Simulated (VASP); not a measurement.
From VASP inputs to the unnamed code: Ga2SbN (ordered alloy on zincblende lattice)

INCAR

```
LASPH = .TRUE.
NSW = 0
SIGMA = 0.02
EDIFF = 1E-7
NELM = 120
NBANDS = 26
LREAL = .FALSE.
ISIF = 2
LWAVE = .FALSE.
IBRION = -1
ISMEAR = -1
LCHARG = .FALSE.
PREC = Accurate
GGA = PE
ENCUT = 520
```

KPOINTS

```
KPOINTS created by Atomic Simulation Environment
0
Gamma
8 8 8
0 0 0
```

KPOINTS_OPT

```
special points
11
Reciprocal
0.0000000000 0.0000000000 0.0000000000 1
0.5000000000 0.0000000000 0.0000000000 1
0.5000000000 0.1852023082 -0.1852023082 1
0.8147976918 0.5000000000 0.1852023082 1
0.5000000000 0.5000000000 0.5000000000 1
0.3426011541 0.0000000000 -0.3426011541 1
0.6573988459 0.3426011541 0.0000000000 1
0.5000000000 0.5000000000 0.0000000000 1
0.6573988459 0.6573988459 0.1852023082 1
0.8147976918 0.3426011541 0.3426011541 1
0.0000000000 0.1250000000 -0.1250000000 1
```

POSCAR

```
N  Sb Ga
 1.0000000000000000
     1.8618282554233796    1.0749270444535390    6.4465825705187365
    -1.8618282554233796    1.0749270444535390    6.4465825705187365
    -0.0000000000000000   -2.1498540889070781    6.4465825705187365
 N   Sb  Ga
   1   1   2
Cartesian
 -0.0000000000000000 -0.0000000000000000  0.0239415324521674
 -0.0000000000000000  0.0000000000000000  9.7492422552121933
  0.0000000000000001 -0.0000000000000000 12.4481676348002956
 -0.0000000000000000 -0.0000000000000000  1.9533332169806004
```

VASP ran with the recommended PBE PAW datasets (36 valence electrons in the cell).

Q: Write an unnamed-code input for this cell and level of theory.

A: 

```yaml
crystal:
  lattice:
    - [1.8618282554, 1.0749270445, 6.4465825705]
    - [-1.8618282554, 1.0749270445, 6.4465825705]
    - [0.0, -2.1498540889, 6.4465825705]
  atoms:
    - { symbol: "N", position: [0.0012379444, 0.0012379444, 0.0012379444] }
    - { symbol: Sb, position: [0.5041039005, 0.5041039005, 0.5041039005] }
    - { symbol: Ga, position: [0.6436571883, 0.6436571883, 0.6436571883] }
    - { symbol: Ga, position: [0.1010009668, 0.1010009668, 0.1010009668] }
kpoints:
  mp_grid: { grid: [8, 8, 8] }
  band_path:
    path:
      - [[0.0, 0.0, 0.0], [0.5, 0.0, 0.0], [0.5, 0.1852023082, -0.1852023082]]
      - [[0.8147976918, 0.5, 0.1852023082], [0.5, 0.5, 0.5], [0.0, 0.0, 0.0], [0.3426011541, 0.0, -0.3426011541]]
      - [[0.6573988459, 0.3426011541, 0.0], [0.5, 0.5, 0.0], [0.6573988459, 0.6573988459, 0.1852023082], [0.5, 0.5, 0.5]]
      - [[0.5, 0.0, 0.0], [0.8147976918, 0.3426011541, 0.3426011541]]
    npoints: 10
hamiltonian:
  xc: pbe
scf:
  occupations: { method: fermi_dirac, width: 0.02 }
  n_extra_bands: 5
output:
  forces: true
  stress: true
  eigenvalues: true
```

Other inputs would serve too.

```json
{"": "gap between bands v and c", "VASP": "-1.55 eV (bands overlap: a metal)", "unnamed code": "-1.54 eV (bands overlap: a metal)"}
{"": "least direct gap", "VASP": "0.00 eV", "unnamed code": "0.00 eV"}
{"": "pressure", "VASP": "3.2 GPa", "unnamed code": "3.1 GPa"}
{"": "largest force", "VASP": "0.31 eV/Å", "unnamed code": "0.30 eV/Å"}
```

Each program uses its own PAW datasets. VASP's cell holds 36 valence electrons and the unnamed code's 46. The unnamed code's stress includes a Pulay correction; VASP's doesn't. The unnamed code solved a whole band path, VASP its corner points and band edges.

Time and hardware: the PBE single point behind this (4 atoms in its input) took 14 min of wall time on one MPI rank of Intel Xeon Platinum 8488C. Command: `mpirun -np 1 vasp_std`. The host was shared with other jobs, which can slow a run.
